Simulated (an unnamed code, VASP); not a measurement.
# Al (110): VASP beside the unnamed code, part 2 of 2

Wanted: the spread between two codes on one cell, functional and k mesh. Of the first pair: The cell is taken from a series of runs on this material, whose earlier steps may have relaxed, scaled, displaced or heated it; both programs get it as it stands.

VASP 6.6.1 and the unnamed code.

So far. Step 4 (Side by side): The forces differ by 0.5 meV/Å r.m.s., which is 0.8 % of the r.m.s. force of 0.059 eV/Å (both taken over all components). Where the cell holds vacuum, a pressure given here is an average over it and none of the material.

## (5) the unnamed code: relaxation, PBE

Level of this step: the unnamed code beside VASP: Kohn-Sham DFT, plane waves, PBE (unnamed code).

The two programs are compared at the cell with which this relaxation starts, whose forces are those of its first step.

The structure compared here is the start of the unnamed-code relaxation; VASP solves that cell, so the two are compared at the walk's first step.

File input.yaml:

```yaml
crystal:
  lattice:
    - [4.05, 0.0, 0.0]
    - [0.0, 2.8637824638, 0.0]
    - [0.0, 0.0, 30.318912319]
  atoms:
    - { symbol: Al, position: [0.0, 0.0, 0.2638617084] }
    - { symbol: Al, position: [0.5, 0.5, 0.3110893667] }
    - { symbol: Al, position: [0.0, 0.0, 0.358317025] }
    - { symbol: Al, position: [0.5, 0.5, 0.4055446833] }
    - { symbol: Al, position: [0.0, 0.0, 0.4527723417] }
    - { symbol: Al, position: [0.5, 0.5, 0.5] }
    - { symbol: Al, position: [0.0, 0.0, 0.5472276583] }
    - { symbol: Al, position: [0.5, 0.5, 0.5944553167] }
    - { symbol: Al, position: [0.0, 0.0, 0.641682975] }
    - { symbol: Al, position: [0.5, 0.5, 0.6889106333] }
    - { symbol: Al, position: [0.0, 0.0, 0.7361382916] }
kpoints:
  mp_grid: { grid: [8, 11, 1] }
hamiltonian:
  xc: pbe
scf:
  occupations: { method: fermi_dirac, width: 0.1 }
efield:
  axis: 3
  dipole_correction: true
  ramp_width: 0.05
relax:
  f_tol: 0.02
  max_steps: 60
  constraints: [{ sites: [0, 1, 2, 3, 4] }]
output:
  write_potential: true
  write_density: true
  volumetric_format: npy
```

Started as:

```console
$ dft run input.yaml --threads 4 --pin off --max-ram 8192MiB --backend cpu --events-out ev --progress --plain --runs-dir out
```

Numbers of over 12 decimals in the logs are rounded to 6 here.

Log:

```text
[...]
Crystal: 11 atoms, lattice volume = 351.648 Å³
Basis set: ecut = 420 eV, 6893 PW (Γ), exchange–correlation on 60×40×432 points (8 copies of the dense FFT grid, shifted against one another)
Bands: 28, of which v1, the nominal top of the filled ones, is band 17 counted from 1 (16 counted from 0)
Symmetry: 4 space group operations
k-points: 30 of 88
[...]
- { symbol: Al, position: [0.5, 0.5, 0.405545] }
    - { symbol: Al, position: [0.0, 0.0, 0.4527723417] }
    - { symbol: Al, position: [0.5, 0.5, 0.500097] }
    - { symbol: Al, position: [0.0, 0.0, 0.547327] }
    - { symbol: Al, position: [0.5, 0.5, 0.594949] }
    - { symbol: Al, position: [0.0, 0.0, 0.640413] }
    - { symbol: Al, position: [0.5, 0.5, 0.689442] }
    - { symbol: Al, position: [0.0, 0.0, 0.732337] }
[key lines of the parts left out:]
SCF converged after 5 iterations
Free energy (F): -5911.184414 eV
Fermi energy:    2.232458 eV
Dipole field:    D = 0.000206 V/Å  (p = 0.000401 e·Å, saw-weighted, corrected)
Work function:   Φ+ = 4.0019 eV   Φ− = 4.0082 eV
```

It took 22 s on 4 threads of Arm Neoverse V1, shared host; peak memory 0.73 GiB.

## (6) VASP: single point, PBE, start cell, pair 2

The same cell, functional, mesh and smearing now go to VASP, with its own data sets.

File INCAR:

```
SYSTEM = Al
PREC = Accurate
ENCUT = 400
EDIFF = 1E-06
NELM = 120
ISMEAR = -1
SIGMA = 0.1
LREAL = .FALSE.
ALGO = Normal
GGA = PE
NBANDS = 27
LORBIT = 11
LWAVE = .FALSE.
LCHARG = .FALSE.
ISIF = 2
LDIPOL = .TRUE.
IDIPOL = 3
DIPOL = 0.5 0.5 0.5
LVHAR = .TRUE.
LASPH = .TRUE.
GGA_COMPAT = .FALSE.
NELMDL = -8
KPAR = 2
```

File POSCAR:

```
Al
1.0
    4.0500000000      0.0000000000      0.0000000000
    0.0000000000      2.8637824638      0.0000000000
    0.0000000000      0.0000000000     30.3189123190
Al
11
Direct
    0.0000000000      0.0000000000      0.2638617084
    0.5000000000      0.5000000000      0.3110893590
    0.0000000000      0.0000000000      0.3583170097
    0.5000000000      0.5000000000      0.4055446769
    0.0000000000      0.0000000000      0.4527723441
    0.5000000000      0.5000000000      0.4999999948
    0.0000000000      0.0000000000      0.5472276454
    0.5000000000      0.5000000000      0.5944553126
    0.0000000000      0.0000000000      0.6416829798
    0.5000000000      0.5000000000      0.6889106304
    0.0000000000      0.0000000000      0.7361382811
```

File KPOINTS:

```
Automatic mesh
0
Gamma
8 11 1
0 0 0
```

PAW data sets: Al (PBE family, release 64).

Started as:

```console
$ mpirun -np 2 vasp_std
```

Log:

```text
[... set-up lines as in an earlier step ...]
 entering main loop
       N       E                     dE             d eps       ncg     rms          rms(c)
DAV:   1     0.701785366595E+02    0.70179E+02   -0.91030E+03  1620   0.730E+02
DAV:   2    -0.354919764891E+02   -0.10567E+03   -0.97347E+02  2167   0.133E+02
DAV:   3    -0.410371152466E+02   -0.55451E+01   -0.53532E+01  2229   0.289E+01
DAV:   4    -0.412515945015E+02   -0.21448E+00   -0.21398E+00  2664   0.671E+00
[...]
DAV:  25    -0.398416458712E+02   -0.46984E-05   -0.28957E-07  1348   0.169E-03    0.769E-04
DAV:  26    -0.398416500752E+02   -0.42040E-05   -0.37421E-07  1388   0.117E-03    0.252E-04
DAV:  27    -0.398416505094E+02   -0.43412E-06   -0.26013E-08  1267   0.600E-04
   1 F= -.39841651E+02 E0= -.39769032E+02  d E =-.145238E+00
```

From OUTCAR (step 6):

```text
  Total       -1.7761549     -2.5933303     -1.4710373      0.0000000      0.0000000      0.0000000
  in kB       -8.0925010    -11.8157082     -6.7023267      0.0000000      0.0000000      0.0000000
  external PRESSURE =      -8.8701786 kB  Pullay stress =       0.0000000 kB

 POSITION                                       TOTAL-FORCE (eV/Angst)
 -----------------------------------------------------------------------------------
      0.00000      0.00000      8.00000        -0.000000      0.000000      0.259020
      2.02500      1.43189      9.43189         0.000000      0.000000     -0.172760
      0.00000      0.00000     10.86378         0.000000      0.000000      0.048007
      2.02500      1.43189     12.29567         0.000000      0.000000     -0.086342
      0.00000      0.00000     13.72757         0.000000      0.000000     -0.071152
      2.02500      1.43189     15.15946         0.000000      0.000000      0.000000
      0.00000      0.00000     16.59135         0.000000      0.000000      0.071152
      2.02500      1.43189     18.02324         0.000000     -0.000000      0.086342
      0.00000      0.00000     19.45513         0.000000      0.000000     -0.048007
      2.02500      1.43189     20.88702         0.000000      0.000000      0.172760
      0.00000      0.00000     22.31891        -0.000000      0.000000     -0.259020
 -----------------------------------------------------------------------------------
    total drift:                               -0.000000     -0.000000      0.000133

  FREE ENERGIE OF THE ION-ELECTRON SYSTEM (eV)
  ---------------------------------------------------
  free  energy   TOTEN  =       -39.8416505094 eV

  energy  without entropy=      -39.6964125223  energy(sigma->0) =      -39.76903152

[... 2 parts as in an earlier step ...]

[... 1 further part left out ...]
[key lines of the parts left out:]
E-fermi :   2.2570
```

## (7) Differences

Forces on 7 of the 11 atoms, those with the largest forces and the largest differences (eV/Å; atoms numbered as in POSCAR):

```csv
atom,"unnamed code x, y, z","VASP x, y, z"
Al1,"0.000, 0.000, 0.258","0.000, 0.000, 0.259"
Al2,"0.000, 0.000, -0.174","0.000, 0.000, -0.173"
Al4,"0.000, 0.000, -0.086","0.000, 0.000, -0.086"
Al7,"0.000, 0.000, 0.071","0.000, 0.000, 0.071"
Al8,"0.000, 0.000, 0.086","0.000, 0.000, 0.086"
Al10,"0.000, 0.000, 0.174","0.000, 0.000, 0.173"
Al11,"0.000, 0.000, -0.258","0.000, 0.000, -0.259"
```

The forces differ by 0.5 meV/Å r.m.s., which is 0.5 % of the r.m.s. force of 0.082 eV/Å (both taken over all components). Where the cell holds vacuum, a pressure given here is an average over it and none of the material.

## (8) the unnamed code: relaxation, PBE

This run makes the geometry at which the two programs are then compared.

The structure compared here is the end of the unnamed-code relaxation.

This is the run of step 5 again, met here at its other cell.

## (9) VASP: single point, PBE, relaxed atoms in a fixed cell, pair 3

The same cell, functional, mesh and smearing now go to VASP, with its own data sets.

INCAR is that of step 6.

File POSCAR:

```
Al
1.0
    4.0500000000      0.0000000000      0.0000000000
    0.0000000000      2.8637824638      0.0000000000
    0.0000000000      0.0000000000     30.3189123190
Al
11
Direct
    0.0000000000      0.0000000000      0.2638617084
    0.5000000000      0.5000000000      0.3110893667
    0.0000000000      0.0000000000      0.3583170250
    0.5000000000      0.5000000000      0.4055446833
    0.0000000000      0.0000000000      0.4527723417
    0.5000000000      0.5000000000      0.5000968912
    0.0000000000      0.0000000000      0.5473274073
    0.5000000000      0.5000000000      0.5949486328
    0.0000000000      0.0000000000      0.6404133368
    0.5000000000      0.5000000000      0.6894419841
    0.0000000000      0.0000000000      0.7323374035
```

KPOINTS is that of step 6.

Started as:

```console
$ mpirun -np 2 vasp_std
```

Log:

```text
[... set-up lines as in an earlier step ...]
 entering main loop
       N       E                     dE             d eps       ncg     rms          rms(c)
[... 29 cycles as in an earlier step ...]
   1 F= -.39860251E+02 E0= -.39789221E+02  d E =-.142061E+00
```

Hardware: 2 MPI ranks of AMD EPYC 9R45 (Zen 5), shared host.

OUTCAR, selected parts (step 9):

```text
[... 6 parts as in an earlier step ...]

[... 1 further part left out ...]
[key lines of the parts left out:]
E-fermi :   2.2619
```

## (10) Comparison

The two programs side by side:

```csv
quantity,unnamed code,VASP,difference
"work function, lower of the two faces (eV)",4.00,4.01,0.00
"work function, higher of the two faces (eV)",4.01,4.01,0.00
```

Forces on 9 of the 11 atoms, those with the largest forces and the largest differences (eV/Å; atoms numbered as in POSCAR):

```csv
atom,"unnamed code x, y, z","VASP x, y, z"
Al1,"0.000, 0.000, 0.264","0.000, 0.000, 0.265"
Al2,"0.000, 0.000, -0.174","0.000, 0.000, -0.173"
Al3,"0.000, 0.000, 0.045","0.000, 0.000, 0.046"
Al4,"0.000, 0.000, -0.078","0.000, 0.000, -0.078"
Al5,"0.000, 0.000, -0.065","0.000, 0.000, -0.065"
Al6,"0.000, 0.000, 0.008","0.000, 0.000, 0.008"
Al9,"0.000, 0.000, -0.002","0.000, 0.000, -0.003"
Al10,"0.000, 0.000, -0.004","0.000, 0.000, -0.004"
Al11,"0.000, 0.000, 0.001","0.000, 0.000, -0.001"
```

The forces differ by 0.5 meV/Å r.m.s., which is 0.8 % of the r.m.s. force of 0.059 eV/Å (both taken over all components). Where the cell holds vacuum, a pressure given here is an average over it and none of the material.

## (11) Summary of results

* r.m.s. force difference (single point, PBE, pair 1): 0.47 meV/Å
* r.m.s. force difference (single point, PBE, start cell, pair 2): 0.45 meV/Å
* r.m.s. force difference (single point, PBE, relaxed atoms in a fixed cell, pair 3): 0.47 meV/Å

In words: The r.m.s. force difference is 0.47 meV/Å (single point, PBE, pair 1), within the 12 meV/Å picked in this series as the mark of a large difference. Pairs 1 and 3 hold one cell, so they aren't independent. Such differences can come from data sets, numerical settings and the points named under the comparisons, not from the functional's error against experiment.

[Lines on the potential files, build, host, timing and source positions are cut from VASP's logs without a mark.]

[Logs are printed without paths, hosts, clocks, repeated set-up lines and the standing remarks that a program may print on its own settings, such as how far it seeks lower states.]

[Hosts, paths, dates, database ids (printed as entryN), source tags and the programs' standing remarks are cut or masked in the printed files.]

[VASP runs that did not converge can be left out without a line of their own.]
